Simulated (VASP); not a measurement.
Output of a VASP run:

**OSZICAR**
```
       N       E                     dE             d eps       ncg     rms          rms(c)
DAV:   1     0.965777611721E+02    0.96578E+02   -0.76572E+03   440   0.101E+03
DAV:   2    -0.112585298811E+01   -0.97704E+02   -0.92882E+02   486   0.263E+02
DAV:   3    -0.491896947953E+01   -0.37931E+01   -0.37834E+01   486   0.529E+01
DAV:   4    -0.494702138209E+01   -0.28052E-01   -0.28048E-01   461   0.476E+00
DAV:   5    -0.494744532415E+01   -0.42394E-03   -0.42393E-03   496   0.577E-01    0.111E+01
DAV:   6    -0.450540510761E+01    0.44204E+00   -0.93450E-01   619   0.150E+01    0.834E+00
DAV:   7    -0.449740772968E+01    0.79974E-02   -0.19856E-01   421   0.370E+00    0.368E+00
DAV:   8    -0.449540637057E+01    0.20014E-02   -0.23308E-02   461   0.228E+00    0.316E-01
DAV:   9    -0.449504857312E+01    0.35780E-03   -0.35393E-03   466   0.103E+00    0.116E-01
DAV:  10    -0.449504971873E+01   -0.11456E-05   -0.29794E-04   446   0.252E-01    0.664E-02
DAV:  11    -0.449505562188E+01   -0.59031E-05   -0.29965E-05   476   0.462E-02    0.686E-02
DAV:  12    -0.449505866506E+01   -0.30432E-05   -0.13580E-05   426   0.335E-02    0.459E-02
DAV:  13    -0.449507820651E+01   -0.19541E-04   -0.29832E-05   416   0.551E-02    0.816E-02
DAV:  14    -0.449507572844E+01    0.24781E-05   -0.21278E-06   465   0.115E-02    0.500E-02
DAV:  15    -0.449507368393E+01    0.20445E-05   -0.33636E-06   416   0.116E-02    0.587E-03
DAV:  16    -0.449507355616E+01    0.12776E-06   -0.11004E-06   228   0.723E-03
   1 F= -.44950736E+01 E0= -.44948950E+01  d E =-.357089E-03
```

File OUTCAR:
```
------------------------ aborting loop because EDIFF is reached ----------------------------------------
  FORCE on cell =-STRESS in cart. coord.  units (eV):
  Direction    XX          YY          ZZ          XY          YZ          ZX
  --------------------------------------------------------------------------------------
  Total        1.4663091      1.4663091      1.4663091      0.0000000      0.0000000      0.0000000
  in kB       46.9384248     46.9384248     46.9384248      0.0000000      0.0000000      0.0000000
  external PRESSURE =      46.9384248 kB  Pullay stress =       0.0000000 kB
  volume of cell :       50.05
      direct lattice vectors                 reciprocal lattice vectors
     0.000000000  2.925000000  2.925000000    -0.170940171  0.170940171  0.170940171
     2.925000000  0.000000000  2.925000000     0.170940171 -0.170940171  0.170940171
     2.925000000  2.925000000  0.000000000     0.170940171  0.170940171 -0.170940171
  FREE ENERGIE OF THE ION-ELECTRON SYSTEM (eV)
  ---------------------------------------------------
  free  energy   TOTEN  =        -4.4950735562 eV

  energy  without entropy=       -4.4947164675  energy(sigma->0) =       -4.49489501
```
(Selected blocks of OUTCAR.)

POSCAR:
```
HgS
1
    0.0000000000     2.9250000000     2.9250000000
    2.9250000000     0.0000000000     2.9250000000
    2.9250000000     2.9250000000     0.0000000000
Hg S
1 1
Direct
  0.0000000000   0.0000000000   0.0000000000
  0.2500000000   0.2500000000   0.2500000000
```

Question: Reconstruct the remaining input files.

Answer: This is not unique; one that fits is the input of the run itself, PBE GGA, plane waves, VASP's PBE PAW potentials (set 64).

### KPOINTS
```
Automatic mesh
0
Gamma
  6 6 6
```

**INCAR**
```
# general
SYSTEM =HgS
PREC   =Accurate
ENCUT  =400
LREAL  =.FALSE.   # projection in real space or not
LASPH  =.TRUE.   # aspherical one-centre terms

# electronic loop
EDIFF  =1E-6
NELM   =100   # most electronic steps
ALGO   =Normal   # blocked Davidson
LMAXMIX=6

# smearing
ISMEAR =0   # Gaussian
SIGMA  =0.05   # width (eV)

# functional
GGA    =PE   # PBE

# ions
ISIF   =2   # forces and stress, cell fixed

# output
LWAVE  =.FALSE.
LCHARG =.FALSE.
```

POTCAR, in this order: Hg S (PBE.64 set). Program: vasp_std.

The compound is HgS in the zinc blende structure, metacinnabar; cinnabar is the stable form. The cell was not relaxed at this level. The k-mesh is coarse (spacing up to 0.31 per Å, 2π included), so the numbers may not be converged in it.
